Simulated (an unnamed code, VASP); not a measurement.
# Cross-check of NiO2 (1T-NiO2 monolayer) between VASP and the unnamed code

Aim: how closely do two programs agree when they are given the same cell, functional and k mesh? Of the first pair: The structure shown is the start of the unnamed-code relaxation below; VASP solves that cell, so the two are compared at the walk's first step.

Main program and level: unnamed code; plane waves, with VASP 6.6.1 beside it; PBE with D3(BJ).

**1. Starting point**

The cell holds 3 atoms: 2 O and 1 Ni. Its edges and angles: a = 2.590 Å, b = 2.590 Å, c = 34.990 Å, α = 90.0°, β = 90.0°, γ = 120.0°. Vacuum lies along c.

**2. The unnamed code: relaxation, PBE with D3(BJ)**

The unnamed code runs on its default PAW (the set named soft_2) files.

The two programs are compared at the cell with which this relaxation starts, whose forces are those of its first step.

File input.yaml:

```yaml
crystal:
  lattice:
    - [2.589848, 0.0, 0.0]
    - [-1.294924, 2.2428741599, 0.0]
    - [0.0, 0.0, 34.9898191986]
  atoms:
    - { symbol: O, position: [0.6666666667, 0.3333333333, 0.4715657405] }
    - { symbol: Ni, position: [0.0, 0.0, 0.5] }
    - { symbol: O, position: [0.3333333333, 0.6666666667, 0.5284342595] }
  periodic: [true, true, false]
kpoints:
  mp_grid: { grid: [12, 12, 1] }
hamiltonian:
  xc: pbe
  dispersion: d3bj
scf:
  occupations: { method: fermi_dirac, width: 0.05 }
  convergence: { dr2_threshold: 1.0e-09 }
relax:
  f_tol: 0.004
  max_steps: 90
  cell: {}
output:
  write_potential: true
  write_density: true
  volumetric_format: npy
```

Launch:

```
> dft run input.yaml --threads 2 --pin off --max-ram 3072MiB --backend cpu --events-out ev --progress --plain --runs-dir out
```

Numbers of over 12 decimals in the logs are rounded to 6 here.

Log:

```text
Warning: relax.cell: scf.convergence.dr2_threshold = 1e-9 eV is looser than the 2.0868728378e-10 eV advised for a relaxation that steers and ends on the stress (1e-10 eV for each atom of the cell: 3, times the square of relax.cell.stress_2d_tol = 0.05 N/m over 12.0 Å (the atoms' height at the walk's start and 5 Å past either face), 4.170e-2 GPa, over a crystal's default 0.05). What an SCF threshold leaves in a stress goes as its square root, and in the free energy as the threshold itself, and one threshold admits the most on a small cell: [figures from the program's tests cut] Set scf.convergence.dr2_threshold to 2.0868728378e-10 eV or tighter. [rest of the remark cut]
Engine: dft, aarch64-unknown-linux-gnu
Pseudopotentials: kind: paw
Pseudopotential: O, paw, valence charge 6, recommended cutoff 420 eV (normal), O.paw
Pseudopotential: Ni, paw, valence charge 18, recommended cutoff 420 eV (normal), Ni.paw
Functional definition: PBE
  parameter kappa = 0.804
  parameter beta = 0.066725
  exchange = pbe_x(kappa = kappa, mu = beta*pi^2/3)
  correlation = pbe_c(beta = beta)
Crystal: 3 atoms, lattice volume = 203.245 Å³
Basis set: ecut = 420 eV, 4071 PW (Γ), exchange–correlation on 36×36×480 points (8 copies of the dense FFT grid, shifted against one another)
Bands: 19, of which v1, the nominal top of the filled ones, is band 15 counted from 1 (14 counted from 0)
Symmetry: 12 space group operations
Space group: P-3m1 (ITA 164), of the structure as read, at distance tolerance 5.9e-5 Å
k-points: 19 of 144
Non-local potential: O, projectors of the file, l = 0: 2, l = 1: 2, l = 2: 1
Non-local potential: Ni, projectors of the file, l = 0: 3, l = 1: 2, l = 2: 3, l = 3: 1
PAW form: soft (Blöchl's): semilocal exchange-correlation on the pseudo side does not see the compensation charge
PAW one-centre angular grid: O, 110 points (default); XC on 64 Gauss nodes
PAW one-centre angular grid: Ni, 590 points (default); XC on 64 Gauss nodes
Initial density: superposition of atomic densities (neutral atoms: chi_scale 0, normalization atom), corrected by the library's trained network
Initial wavefunctions: pseudopotential atomic-orbital guess
Functional: x = pbe(κ = 0.804, μ = 0.219515), c = pbe(β = 0.066725)
SCF iter   1: F=—  HF=-6971.460604 eV  |F-HF|=—  |Δ(HF+E_count)|=         —  Δρ=5.18e-3  dr2=2.92e-2  ethr=1.77e-3  ⟨swp⟩=12.5  Hψ=3018  notcnv=0
preconditioner: auto → Resta (q_TF=auto, 1.983 Å⁻¹)  ε∞=1.9  [insulator: Δε(μ)=1.811 eV  Ē_g=12.916 eV  σ=0.050 eV  W_gap=1.00  n_scr=22 (ndim 8)  ℏωp=12.2 eV  f_vac=0.856  D(μ)=0.00/eV (n_scr^D=0)  ε∞_Penn≈1.9  vacuum switching on, ρ_ref=1.2e-2 e/Å³]
SCF iter   2: F=—  HF=-6971.473820 eV  |F-HF|=—  |Δ(HF+E_count)|=   1.32e-2  Δρ=9.29e-3  dr2=1.29e-1  ethr=9.74e-5  ⟨swp⟩=4.7  Hψ=1198  notcnv=0
SCF iter   3: F=—  HF=-6971.458373 eV  |F-HF|=—  |Δ(HF+E_count)|=   1.54e-2  Δρ=2.24e-3  dr2=5.57e-3  ethr=9.74e-5  ⟨swp⟩=3.6  Hψ=899  notcnv=0
SCF iter   4: F=—  HF=-6971.458030 eV  |F-HF|=—  |Δ(HF+E_count)|=   3.43e-4  Δρ=3.29e-4  dr2=9.28e-5  ethr=1.86e-5  ⟨swp⟩=3.8  Hψ=709  notcnv=0
SCF iter   5: F=—  HF=-6971.458108 eV  |F-HF|=—  |Δ(HF+E_count)|=   7.80e-5  Δρ=9.62e-5  dr2=9.72e-6  ethr=3.09e-7  ⟨swp⟩=3.5  Hψ=959  notcnv=0
SCF iter   6: F=—  HF=-6971.458118 eV  |F-HF|=—  |Δ(HF+E_count)|=   1.04e-5  Δρ=2.68e-5  dr2=9.15e-7  ethr=3.24e-8  ⟨swp⟩=3.8  Hψ=934  notcnv=0
SCF iter   7: F=—  HF=-6971.458104 eV  |F-HF|=—  |Δ(HF+E_count)|=   1.43e-5  Δρ=3.97e-6  dr2=2.54e-8  ethr=3.05e-9  ⟨swp⟩=3.4  Hψ=706  notcnv=0
SCF iter   8: F=—  HF=-6971.458104 eV  |F-HF|=—  |Δ(HF+E_count)|=   2.42e-7  Δρ=1.04e-6  dr2=1.72e-9  ethr=8.48e-11  ⟨swp⟩=2.5  Hψ=676  notcnv=0
SCF iter   9: F=-6971.458104 eV  HF=-6971.458104 eV  |F-HF|=6.37e-11  |Δ(HF+E_count)|=   5.44e-8  Δρ=3.14e-7  dr2=1.29e-10  ethr=3.33e-12  ⟨swp⟩=12.5  Hψ=2903  notcnv=0
SCF 1 converged in 9 iterations: F = -6971.458104 eV  dr2 = 1.29e-10
  greatest PAW one-centre occupation: 1.000 electrons in one spin orbital (limit 2), on the Ni atom at site 1 (counted from 0), in its partial waves of l = 0
relax step   1: F+E_penalty+E_count = -6971.45810449 eV  Δ(F+E_penalty+E_count) = +0.000e0 eV  max|allowed force component| = 1.324e0 eV/Å  Δτ_max = 0.0000 Å  P = +23.816 N/m  Ω = 203.245 Å³  fix = [c, alpha, beta]  reactions: c +0.000 N/m  (9 SCF iters, accepted)
[...]
relax step   9: F+E_penalty+E_count = -6972.06901451 eV  Δ(F+E_penalty+E_count) = +5.087e-4 eV  max|allowed force component| = 2.482e-3 eV/Å  Δτ_max = 0.0025 Å  P = -0.005 N/m  Ω = 239.347 Å³  energy of the carried Pulay correction = -3.618e-3 eV  fix = [c, alpha, beta]  reactions: c -0.000 N/m  (7 SCF iters, accepted)
[...]
relax step  10: F+E_penalty+E_count = -6972.07284824 eV  Δ(F+E_penalty+E_count) = -3.834e-3 eV  max|allowed force component| = 2.357e-3 eV/Å  Δτ_max = 0.0000 Å  P = +0.027 N/m  Ω = 239.347 Å³  fix = [c, alpha, beta]  reactions: c +0.000 N/m  stress off target by 2.66e-2 N/m on what of the cell is left free  SCF on the basis re-selected at this cell (its energy is not comparable with the rows above)  (7 SCF iters)
basis re-selected at this cell: Δ(F+E_penalty+E_count) = -3.834e-3 eV, ΔP = +0.032 N/m vs the last step (what re-selecting the basis moved, of the pressure what is left beyond the Pulay correction that the steps carried, after the strain that the cell walked since its last selection, with what the two solves' SCF thresholds leave and, on support functions, any second-order correction that the steps lacked; it is no m [...]
WARN: The output density's exchange-correlation potential varies sharply where the density is thin. Do not read a vacuum level from v_tot or v_xc, or from such a field of the output density. On a cell that repeats whose density bears no net charge and no dipole along the vacuum's axis use v_es (v_loc + v_h of the components); under efield.dipole_correction with no amplitude use v_es + v_field, which holds any externa [...]
SCF converged after 7 iterations
an eigenvalue changed by more than its tolerance at an iteration that met the thresholds in force, so the SCF went on 1 time: the last check found none over its tolerance
Free energy (F): -6972.072848 eV
Harris-Foulkes:  -6972.072848 eV  (|F-HF|=3.25e-9)
Internal energy: -6972.072848 eV  (E = F + TS)
E sigma→0 (E₀):  -6972.072848 eV
Entropy (-TS):   -0.000000 eV (-0.000 meV/atom)
Fermi energy:    -7.444016 eV
--- Per-component energies (eV) ---
  E_band       = -959.164027
  E_kinetic    = 623.120822
  E_local      = -98739.162627  (includes V_loc(G=0)·N_el)
  E_nonlocal   = 722.028628
  E_hartree    = 48652.975220
  E_xc         = -230.862684
  E_vxc        = -295.655020  (∫ρ·V_xc dr)
  E_paw        = -1934.113634  (= ΣΔE_a)
  E_vpaw       = -575.450481  (= ΣTr[D̂ρ^β])
  E_aug_tail   = 0.004814  (compensation charges beyond the density's cutoff)
  E_ewald      = 43934.248921
  E_disp       = -0.312308  (pairwise vdW)
  E_smearing   = -0.000000  (= −TS)
  E_closure    = 0.000000  (closes the sum)
  Σ components = -6972.072848   (vs F -6972.072848, Δ=0.00e0)
--- Forces (eV/Å), atoms counted from 1 ---
  atom   1  O      0.00000000     0.00000000     0.00235695
  atom   2  Ni     0.00000000     0.00000000     0.00000000
  atom   3  O     -0.00000000    -0.00000000    -0.00235695
  max |Σ_I F_I| component: 9.25e-18 eV/Å
--- 2D stress c σ (N/m, compression-positive) ---
        0.026567      -0.000000       0.000000
       -0.000000       0.026567       0.000000
        0.000000       0.000000       0.000000
  P = ½ c Tr σ = 0.0266 N/m
--- Band table (eV; the first three rows and the last of 19) ---
  k-point 0: bands = [... 11 lower, -9.3095, -9.0037, -9.0037, -8.1992, -5.6968, -5.6968, -0.8258, -0.3464]
  k-point 1: bands = [... 11 lower, -9.1909, -9.1115, -8.8712, -8.1316, -5.9265, -5.7487, -0.5965, -0.1781]
  k-point 2: bands = [... 11 lower, -9.3236, -8.8135, -8.7129, -8.1333, -6.4482, -5.8545, 0.0235, 0.3175]
  k-point 18: bands = [... 11 lower, -10.7132, -9.7249, -8.7186, -8.7186, -6.4418, -6.4418, 6.3711, 6.3847]
  the weakly bound empty levels are not read free of the cell's end (no_gap_told)
--- Relaxed structure (8 steps of the walk, 8 accepted, 2 SCFs on fresh bases) ---
  F+E_penalty+E_count = -6972.07284824 eV   max|allowed force component| = 2.357e-3 eV/Å   (the final SCF, on the basis selected at the relaxed cell)
  cell:  # Å, volume = 239.3470 Å³
    - [2.810463, 0.0, 0]
    - [-1.405231, 2.433932, 0]
    - [0, 0, 34.9898191986]
  atoms:
    - { symbol: O, position: [0.666667, 0.333333, 0.472963] }
    - { symbol: Ni, position: [0, 0, 0.5] }
    - { symbol: O, position: [0.333333, 0.666667, 0.527037] }
```

Wall time 29 s (2 threads of Arm Neoverse V1, shared host); peak memory 0.5 GiB.

**3. VASP: single point, PBE with D3(BJ), start cell, pair 1**

The same cell, functional, mesh and smearing now go to VASP, with its own data sets.

Lines of VASP's logs that name or quote its potential files are left out.

File INCAR:

```
SYSTEM = NiO2
PREC = Accurate
ENCUT = 520
EDIFF = 1E-06
NELM = 120
ISMEAR = -1
SIGMA = 0.05
LREAL = .FALSE.
ALGO = Normal
GGA = PE
IVDW = 12
NBANDS = 17
LASPH = .TRUE.
LORBIT = 11
LWAVE = .FALSE.
LCHARG = .FALSE.
ISIF = 2
LDIPOL = .TRUE.
IDIPOL = 3
DIPOL = 0.5 0.5 0.5
LVHAR = .TRUE.
GGA_COMPAT = .FALSE.
EFERMI = MIDGAP
NELMDL = -8
```

File POSCAR:

```
NiO2
1.0
    2.5898480000      0.0000000000      0.0000000000
   -1.2949240000      2.2428740000      0.0000000000
    0.0000000000      0.0000000000     34.9898190000
O Ni
2 1
Direct
    0.6666667410      0.3333334820      0.4715657432
    0.3333332590      0.6666665180      0.5284342568
    0.0000000000      0.0000000000      0.5000000143
```

File KPOINTS:

```
Automatic mesh
0
Gamma
12 12 1
0 0 0
```

The projector-augmented-wave data sets are O and Ni (PBE family, release 64).

Launch:

```
> mpirun -np 1 vasp_std
```

Log:

```text
[banner, memory and clock lines left out]
running    1 mpi-ranks, on    1 nodes
 distrk:  each k-point on    1 cores,    1 groups
 distr:  one band on    1 cores,    1 groups

 POSCAR found type information on POSCAR O Ni
 POSCAR found :  2 types and       3 ions
 LDA part: xc-table for (Slater+PW92), standard interpolation
 POSCAR, INCAR and KPOINTS ok, starting setup
 FFT: planning ... GRIDC
 FFT: planning ... GRID_SOFT
 FFT: planning ... GRID
 WAVECAR not read
 entering main loop
       N       E                     dE             d eps       ncg     rms          rms(c)
DAV:   1     0.206529593266E+03    0.20653E+03   -0.86840E+03   670   0.998E+02
DAV:   2     0.623828470953E+01   -0.20029E+03   -0.18651E+03   961   0.250E+02
DAV:   3    -0.236057572335E+02   -0.29844E+02   -0.29625E+02   700   0.125E+02
DAV:   4    -0.242360152924E+02   -0.63026E+00   -0.62984E+00   823   0.233E+01
DAV:   5    -0.242486323250E+02   -0.12617E-01   -0.12616E-01   888   0.269E+00
DAV:   6    -0.242489675209E+02   -0.33520E-03   -0.33519E-03   859   0.404E-01
DAV:   7    -0.242489839810E+02   -0.16460E-04   -0.16460E-04   982   0.721E-02
DAV:   8    -0.242489840599E+02   -0.78930E-07   -0.79234E-07   676   0.504E-03    0.321E+01
DAV:   9    -0.271221753747E+02   -0.28732E+01   -0.65051E+01   838   0.183E+02    0.429E+01
DAV:  10    -0.176068412616E+02    0.95153E+01   -0.14072E+01   798   0.942E+01    0.132E+01
DAV:  11    -0.168227064867E+02    0.78413E+00   -0.57146E+00   991   0.625E+01    0.722E+00
DAV:  12    -0.168667299967E+02   -0.44024E-01   -0.14782E+00   985   0.310E+01    0.268E+00
DAV:  13    -0.167828768898E+02    0.83853E-01   -0.22251E-01   794   0.135E+01    0.122E+00
DAV:  14    -0.167768832854E+02    0.59936E-02   -0.27295E-02   935   0.201E+00    0.633E-01
[...]
DAV:  19    -0.167749054491E+02   -0.14268E-04   -0.11355E-05   788   0.106E-01    0.103E-02
DAV:  20    -0.167749134419E+02   -0.79928E-05   -0.15724E-06   755   0.206E-02    0.709E-03
DAV:  21    -0.167749252800E+02   -0.11838E-04   -0.19958E-06   746   0.127E-02    0.290E-03
DAV:  22    -0.167749276551E+02   -0.23751E-05   -0.30386E-07   723   0.565E-03    0.145E-03
DAV:  23    -0.167749291637E+02   -0.15085E-05   -0.11793E-07   708   0.385E-03    0.113E-03
DAV:  24    -0.167749313053E+02   -0.21417E-05   -0.60351E-08   642   0.199E-03    0.858E-04
DAV:  25    -0.167749324127E+02   -0.11074E-05   -0.85268E-08   638   0.258E-03    0.105E-03
DAV:  26    -0.167749326623E+02   -0.24951E-06   -0.16095E-08   705   0.230E-03
   1 F= -.17141427E+02 E0= -.17141427E+02  d E =-.744811E-08
```

(Continued in part 2 of 2.)

[Lines on the potential files, build, host, timing and source positions are cut from VASP's logs without a mark.]

[Logs are printed without paths, hosts, clocks, repeated set-up lines and the standing remarks that a program may print on its own settings, such as how far it seeks lower states.]

[Hosts, paths, dates, database ids (printed as entryN), source tags and the programs' standing remarks are cut or masked in the printed files.]

[VASP runs that did not converge can be left out without a line of their own.]
